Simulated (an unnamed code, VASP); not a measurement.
# Cross-check of SnO2 between VASP and the unnamed code, part 2 of 3

Wanted: the spread between two codes on one cell, functional and k mesh. The cell is taken from a series of runs on this material, whose earlier steps may have relaxed, scaled, displaced or heated it; both programs get it as it stands.

VASP 6.6.1 and the unnamed code.

So far: The starting structure; VASP: zone-centre phonons, PBE, pair 1.

## (3) the unnamed code: zone-centre phonons, PBE, pair 1

Level of this step: the unnamed code beside VASP: Kohn-Sham DFT, plane waves, PBE (unnamed code).

The unnamed code runs on its PAW soft_1 files.

The same cell, functional and mesh now go to the unnamed code, which takes its cutoff from its data sets.

Input file input.yaml:

```yaml
crystal:
  lattice:
    - [3.0083832406, 0.0, 0.0]
    - [-1.5041916203, 2.6053363107, 0.0]
    - [0.0, 0.0, 28.7]
  atoms:
    - { symbol: Sn, position: [0.3333333333, 0.6666666667, 0.3484320557] }
    - { symbol: O, position: [0.6666666667, 0.3333333333, 0.3916811968] }
    - { symbol: O, position: [0.6666666667, 0.3333333333, 0.3051829146] }
  periodic: [true, true, false]
kpoints:
  mp_grid: { grid: [12, 12, 1] }
hamiltonian:
  xc: pbe
  pseudopotentials: { kind: paw, paw: { folder: soft_1 } }
scf:
  occupations: { method: fixed }
output:
  eigenvalues: true
phonons:
  method: dfpt
```

Launch:

```
$ dft run input.yaml --threads 4 --pin off --max-ram 16384MiB --backend cpu --events-out ev --progress --plain --runs-dir out
```

Numbers of over 12 decimals in the logs are rounded to 6 here.

The log of the run:

```text
Warning: crystal.symmetry: narrowed to the stabiliser of the run's FFT grids — unitary ops 12 → 6. A phonons.method: dfpt run fills in the rows of the dynamical matrix that it does not solve by its symmetry operations, which is exact only for operations that map its FFT grids onto themselves: filled in by any other, the frequencies could depend on the order in which like atoms are typed, or, by more than the grids' own error, on where the crystal sits among the grids' points. Excluded: 6 operations. The run can therefore solve more perturbations, solve them on more k-points, or both, and cost more. [rest of the remark cut]
Engine: dft, aarch64-unknown-linux-gnu
Pseudopotentials: kind: paw
Pseudopotential: Sn, paw, valence charge 14, recommended cutoff 420 eV (normal), soft_1/Sn.paw
Pseudopotential: O, paw, valence charge 6, recommended cutoff 420 eV (normal), soft_1/O.paw
Functional definition: PBE
  parameter kappa = 0.804
  parameter beta = 0.066725
  exchange = pbe_x(kappa = kappa, mu = beta*pi^2/3)
  correlation = pbe_c(beta = beta)
Crystal: 3 atoms, lattice volume = 224.946 Å³
Basis set: ecut = 420 eV, 4235 PW (Γ), exchange–correlation on 48×48×384 points (8 copies of the dense FFT grid, shifted against one another)
Bands: 17, of which v1, the nominal top of the filled ones, is band 13 counted from 1 (12 counted from 0)
Symmetry: 12 space group operations
k-points: 43 of 144 (irreducible under 2 space group operations, time reversal used)
Non-local potential: Sn, projectors of the file, l = 0: 2, l = 1: 2, l = 2: 2, l = 3: 1
Non-local potential: O, projectors of the file, l = 0: 2, l = 1: 2, l = 2: 1
PAW form: soft (Blöchl's): semilocal exchange-correlation on the pseudo side does not see the compensation charge
PAW one-centre angular grid: Sn, 590 points (default); XC on 64 Gauss nodes
PAW one-centre angular grid: O, 110 points (default); XC on 64 Gauss nodes
Initial density: superposition of atomic densities (neutral atoms: chi_scale 0, normalization atom)
Initial wavefunctions: pseudopotential atomic-orbital guess
Functional: x = pbe(κ = 0.804, μ = 0.219515), c = pbe(β = 0.066725)
SCF iter   1: F=—  HF=-7159.920402 eV  |F-HF|=—  |Δ(HF+E_count)|=         —  Δρ=6.40e-2  dr2=1.09e1  ethr=3.10e-3  ⟨swp⟩=7.2  Hψ=4449  notcnv=0  defer=85
preconditioner: auto → none  [insulator: Δε(μ)=2.797 eV  Ē_g=19.110 eV  n_scr=16 (ndim 8)  ℏωp=12.6 eV  f_vac=0.799  ε∞_Penn≈1.4]
SCF iter   2: F=—  HF=-7158.373368 eV  |F-HF|=—  |Δ(HF+E_count)|=    1.55e0  Δρ=5.21e-2  dr2=5.05e0  ethr=3.10e-3  ⟨swp⟩=5.8  Hψ=3067  notcnv=0  defer=83
SCF iter   3: F=—  HF=-7157.061775 eV  |F-HF|=—  |Δ(HF+E_count)|=    1.31e0  Δρ=1.02e-2  dr2=1.09e-1  ethr=3.10e-3  ⟨swp⟩=5.1  Hψ=2522  notcnv=0  defer=83
SCF iter   4: F=—  HF=-7157.054526 eV  |F-HF|=—  |Δ(HF+E_count)|=   7.25e-3  Δρ=1.66e-3  dr2=1.19e-2  ethr=4.21e-4  ⟨swp⟩=3.4  Hψ=1934  notcnv=0  defer=86
SCF iter   5: F=—  HF=-7157.050132 eV  |F-HF|=—  |Δ(HF+E_count)|=   4.39e-3  Δρ=5.37e-4  dr2=4.91e-4  ethr=4.56e-5  ⟨swp⟩=3.8  Hψ=1682  notcnv=0  defer=86
SCF iter   6: F=—  HF=-7157.050030 eV  |F-HF|=—  |Δ(HF+E_count)|=   1.02e-4  Δρ=2.22e-4  dr2=6.70e-5  ethr=1.89e-6  ⟨swp⟩=3.5  Hψ=1930  notcnv=0  defer=86
SCF iter   7: F=—  HF=-7157.050019 eV  |F-HF|=—  |Δ(HF+E_count)|=   1.12e-5  Δρ=5.95e-5  dr2=4.89e-6  ethr=2.58e-7  ⟨swp⟩=3.1  Hψ=1324  notcnv=0  defer=86
SCF iter   8: F=—  HF=-7157.050023 eV  |F-HF|=—  |Δ(HF+E_count)|=   3.54e-6  Δρ=7.70e-6  dr2=8.83e-8  ethr=1.88e-8  ⟨swp⟩=3.0  Hψ=1517  notcnv=0  defer=84
SCF iter   9: F=—  HF=-7157.050074 eV  |F-HF|=—  |Δ(HF+E_count)|=   5.14e-5  Δρ=7.01e-7  dr2=9.19e-10  ethr=3.40e-10  ⟨swp⟩=3.9  Hψ=1814  notcnv=0  defer=84
SCF iter  10: F=-7157.050074 eV  HF=-7157.050074 eV  |F-HF|=1.05e-10  |Δ(HF+E_count)|=  1.41e-10  Δρ=2.12e-7  dr2=8.14e-11  ethr=1.00e-12  ⟨swp⟩=25.3  Hψ=9827  notcnv=0
SCF 1 converged in 10 iterations: F = -7157.050074 eV  dr2 = 8.14e-11
  greatest PAW one-centre occupation: 0.995 electrons in one spin orbital (limit 2), on the Sn atom at site 0 (counted from 0), in its partial waves of l = 2
DFPT response loops at Γ: preconditioner auto → none (the input reference at scf.mixing.eps_inf says where Resta's filter doesn't serve); β = 0.50; Broyden in place of MSR1
SCF converged after 10 iterations
Free energy (F): -7157.050074 eV
Harris-Foulkes:  -7157.050074 eV  (|F-HF|=1.05e-10)
Internal energy: -7157.050074 eV  (E = F + TS)
E sigma→0 (E₀):  -7157.050074 eV
Fermi energy:    -8.675904 eV
--- Per-component energies (eV) ---
  E_band       = -529.712216
  E_kinetic    = 506.731708
  E_local      = -48779.832074  (includes V_loc(G=0)·N_el)
  E_nonlocal   = 249.987643
  E_hartree    = 24084.752796
  E_xc         = -268.505478
  E_vxc        = -262.579067  (∫ρ·V_xc dr)
  E_paw        = -4697.333109  (= ΣΔE_a)
  E_vpaw       = -413.528736  (= ΣTr[D̂ρ^β])
  E_aug_tail   = 0.001750  (compensation charges beyond the density's cutoff)
  E_ewald      = 21747.146689
  E_smearing   = -0.000000  (= −TS)
  E_closure    = -0.000000  (closes the sum)
  Σ components = -7157.050074   (vs F -7157.050074, Δ=0.00e0)
--- Band table (eV; the first three rows and the last of 43) ---
  k-point 0: bands = [... 9 lower, -9.7864, -9.4914, -9.3072, -9.3072, -7.6244, -2.3297, -0.3224, -0.0801]
  k-point 1: bands = [... 9 lower, -9.8865, -9.6106, -9.4287, -9.3203, -7.1920, -1.9761, -0.1897, 0.0760]
  k-point 2: bands = [... 9 lower, -10.2900, -10.1536, -9.3552, -9.3064, -6.4038, -1.1113 (-1.1113°), 0.1113, 0.5423]
  k-point 42: bands = [... 9 lower, -11.9710, -11.7398, -10.1418, -8.7594, -4.2780, -2.8082, 1.3359, 2.1357]
  ° read free of the cell's end (the report's vacuum.weakly_bound_levels)
--- Phonons (Γ-DFPT): 6 representative perturbations + reference, on 43 of 144 k-points (Σ response iterations 26) ---
  ASR residual: 4.301e-4 → 0.000e0 eV/Å²; symmetrization residual: 1.048e-5 eV/Å²
  The last average, over the group as it would stand without the narrowing to the FFT grids, took up to 7.801e-7 eV/Å² of the zone centre's force constants
  ASR residual per site (eV/Å²): 4.30e-4 2.87e-4 2.94e-4
  Γ frequencies (cm⁻¹): 0.00 0.00 0.00 149.63 149.63 361.54 361.54 556.57 626.61
  non-analytic LO–TO correction: not included (Born effective charges unavailable; polar crystals: no LO–TO splitting at Γ)
```

The job ended after 32 s (4 threads of Arm Neoverse V1, shared host; peak memory 0.93 GiB).

Reading the cycles: dr2 is the Hartree energy of the density residual (eV), the measure of convergence; HF is the Harris–Foulkes estimate of the energy, which meets the free energy F at convergence.

## (4) Comparison

Known differences besides the potentials themselves: fixed occupations in the unnamed code, narrow Gaussian smearing in VASP; the unnamed code cuts the interaction across the vacuum, VASP repeats the sheet without a dipole correction; the cutoff is 420 eV in the unnamed code and 600 eV in VASP. Total energies have different zeros and are not compared.

Compared:

| quantity | unnamed code | VASP | difference |
| --- | --- | --- | --- |
| optical mode 1 to 2 (cm⁻¹) | 149.6 | 158.9 | -5.85 % |
| optical mode 3 to 4 (cm⁻¹) | 361.5 | 366.3 | -1.29 % |
| optical mode 5 (cm⁻¹) | 556.6 | 555.2 | +0.24 % |
| optical mode 6 (cm⁻¹) | 626.6 | 627.1 | -0.07 % |

Modes are paired by rising frequency, not by their patterns, so a pair may set unlike modes beside each other; they are those without the splitting of longitudinal modes. Where the cell holds vacuum, a pressure given here is an average over it and none of the material.

## (5) VASP: zone-centre phonons, PBE, pair 2

Second derivatives magnify differences that forces hide, and they need a tight electronic threshold.

Input file INCAR:

```
SYSTEM = SnO2
PREC = Accurate
ENCUT = 600
EDIFF = 1E-08
NELM = 120
ISMEAR = 0
SIGMA = 0.01
LREAL = .FALSE.
ALGO = Normal
GGA = PE
NBANDS = 19
LORBIT = 11
LWAVE = .FALSE.
LCHARG = .FALSE.
ISIF = 2
IBRION = 8
LASPH = .TRUE.
GGA_COMPAT = .FALSE.
EFERMI = MIDGAP
NELMDL = -8
KPAR = 2
```

Input file POSCAR:

```
SnO2
1.0
    3.0393975008      0.0000000000      0.0000000000
   -1.5196987504      2.6321954479      0.0000000000
    0.0000000000      0.0000000000     28.7000000000
Sn O
1 2
Direct
    0.3333333333      0.6666666667      0.3484320557
    0.6666666666      0.3333333334      0.3915336773
    0.6666666666      0.3333333334      0.3053304341
```

Input file KPOINTS:

```
Automatic mesh
0
Gamma
12 12 1
0 0 0
```

PAW data sets: Sn_d and O (PBE family, release 64).

Launch:

```
$ mpirun -np 2 vasp_std
```

The log of the run:

```text
[... set-up lines as in an earlier step ...]
 entering main loop
       N       E                     dE             d eps       ncg     rms          rms(c)
DAV:   1     0.260962628064E+03    0.26096E+03   -0.12358E+04   786   0.126E+03
DAV:   2     0.203618737114E+02   -0.24060E+03   -0.23204E+03   983   0.293E+02
DAV:   3    -0.184811046755E+02   -0.38843E+02   -0.38184E+02   880   0.138E+02
DAV:   4    -0.196006224348E+02   -0.11195E+01   -0.11187E+01  1046   0.285E+01
[...]
DAV:  27    -0.166789857749E+02   -0.10800E-07    0.23741E-11   732   0.601E-05    0.852E-06
DAV:  28    -0.166789857871E+02   -0.12188E-07    0.10561E-11   580   0.462E-05    0.309E-06
DAV:  29    -0.166789857901E+02   -0.30223E-08    0.58259E-11   660   0.276E-05
   1 F= -.16678986E+02 E0= -.16678986E+02  d E =0.000000E+00
 Linear response reoptimize wavefunctions to high precision
DAV:   1    -0.166789857923E+02   -0.22610E-08    0.56160E-11   653   0.244E-05
DAV:   2    -0.166789857924E+02   -0.63665E-10    0.52662E-11   736   0.104E-05
 Linear response DOF=           4
 Linear response progress:
[...]
RMM:  12    -0.356527048845E+00   -0.11487E-06    0.16751E-08  5886   0.639E-05    0.373E-06
RMM:  13    -0.356527019721E+00    0.29124E-07    0.18101E-08  5824   0.290E-05    0.596E-07
RMM:  14    -0.356527026933E+00   -0.72115E-08    0.90418E-10  5080   0.141E-05    0.433E-07
 first order change of Fermi-energy  -0.89166E-04
 force on displaced ion       2 direction 1 :  -3.358  -0.001  -0.001
 Linear response progress:
  Degree of freedom:   4/  4
       N       E                     dE             d eps       ncg     rms          rms(c)
RMM:   1    -0.413063269227E+00   -0.41306E+00    0.23750E-01  1452   0.425E+00
RMM:   2    -0.401680419476E+00    0.11383E-01   -0.14230E-02  1290   0.901E-01    0.209E-01
RMM:   3    -0.402066711026E+00   -0.38629E-03   -0.23195E-03  1343   0.331E-01    0.842E-02
RMM:   4    -0.402500574464E+00   -0.43386E-03   -0.24448E-04  1346   0.125E-01    0.605E-02
[...]
RMM:  18    -0.402800201930E+00    0.66653E-07   -0.37586E-08  1421   0.700E-05    0.242E-06
RMM:  19    -0.402800184608E+00    0.17322E-07    0.11701E-07  1516   0.260E-05    0.824E-07
RMM:  20    -0.402800176365E+00    0.82425E-08   -0.39660E-09  1353   0.135E-05    0.541E-07
 first order change of Fermi-energy  -0.92049E+00
 force on displaced ion       2 direction 3 :   0.000  -0.000 -18.259
 Linear response finished
```

Parts of OUTCAR (step 5):

```text
  Total        2.3987613      2.3987613      0.1128956      0.0000000      0.0000000      0.0000000
  in kB       16.7382511     16.7382511      0.7877711      0.0000000      0.0000000      0.0000000
  external PRESSURE =      11.4214244 kB  Pullay stress =       0.0000000 kB

 POSITION                                       TOTAL-FORCE (eV/Angst)
 -----------------------------------------------------------------------------------
     -0.00000      1.75480     10.00000         0.000000     -0.000000     -0.000000
      1.51970      0.87740     11.23702        -0.000000      0.000000      0.078154
      1.51970      0.87740      8.76298        -0.000000      0.000000     -0.078154
 -----------------------------------------------------------------------------------
    total drift:                                0.000001     -0.000001     -0.000001

[... 1 part as in an earlier step ...]

[... 1 further part left out ...]
```

## (6) the unnamed code: zone-centre phonons, PBE, pair 2

The same cell, functional and mesh now go to the unnamed code, which takes its cutoff from its data sets.

The cell is taken from a series of runs on this material, whose earlier steps may have relaxed, scaled, displaced or heated it; both programs get it as it stands.

input.yaml, the sections that differ from step 3:

```yaml
crystal:
  lattice:
    - [3.0393975008, 0.0, 0.0]
    - [-1.5196987504, 2.6321954479, 0.0]
    - [0.0, 0.0, 28.7]
  atoms:
    - { symbol: Sn, position: [0.3333333333, 0.6666666667, 0.3484320557] }
    - { symbol: O, position: [0.6666666667, 0.3333333333, 0.3915336773] }
    - { symbol: O, position: [0.6666666667, 0.3333333333, 0.3053304341] }
  periodic: [true, true, false]
# kpoints, hamiltonian, scf, output, phonons: as in step 3
```

Launch:

```
$ dft run input.yaml --threads 4 --pin off --max-ram 16384MiB --backend cpu --events-out ev --progress --plain --runs-dir out
```

The log of the run:

```text
[...]
Crystal: 3 atoms, lattice volume = 229.608 Å³
Basis set: ecut = 420 eV, 4451 PW (Γ), exchange–correlation on 48×48×384 points (8 copies of the dense FFT grid, shifted against one another)
Bands: 17, of which v1, the nominal top of the filled ones, is band 13 counted from 1 (12 counted from 0)
Symmetry: 12 space group operations
[...]
k-point 42: bands = [... 9 lower, -11.8756, -11.6642, -10.0965, -8.6785, -4.3094, -2.9050, 1.2347, 1.8951]
  ° read free of the cell's end (the report's vacuum.weakly_bound_levels)
[...]
ASR residual: 9.231e-5 → 0.000e0 eV/Å²; symmetrization residual: 1.525e-5 eV/Å²
[...]
ASR residual per site (eV/Å²): 9.23e-5 5.51e-5 5.41e-5
  Γ frequencies (cm⁻¹): 0.00 0.00 0.00 114.77 114.77 349.73 349.73 542.14 624.41
[...]
[key lines of the parts left out:]
SCF converged after 10 iterations
Free energy (F): -7157.108247 eV
Fermi energy:    -8.599629 eV
```

Run time: 33 s. Hardware: 4 threads of Arm Neoverse V1, shared host; peak memory 0.94 GiB.

## (7) Comparison

Both answers:

| quantity | unnamed code | VASP | difference |
| --- | --- | --- | --- |
| optical mode 1 to 2 (cm⁻¹) | 114.8 | 123.8 | -7.28 % |
| optical mode 3 to 4 (cm⁻¹) | 349.7 | 354.0 | -1.21 % |
| optical mode 5 (cm⁻¹) | 542.1 | 540.8 | +0.25 % |
| optical mode 6 (cm⁻¹) | 624.4 | 624.7 | -0.05 % |

Modes are paired by rising frequency, not by their patterns, so a pair may set unlike modes beside each other; they are those without the splitting of longitudinal modes. Where the cell holds vacuum, a pressure given here is an average over it and none of the material.

(Part 2 of 3 ends here.)

[Lines on the potential files, build, host, timing and source positions are cut from VASP's logs without a mark.]

[Logs are printed without paths, hosts, clocks, repeated set-up lines and the standing remarks that a program may print on its own settings, such as how far it seeks lower states.]

[Hosts, paths, dates, database ids (printed as entryN), source tags and the programs' standing remarks are cut or masked in the printed files.]

[VASP runs that did not converge can be left out without a line of their own.]
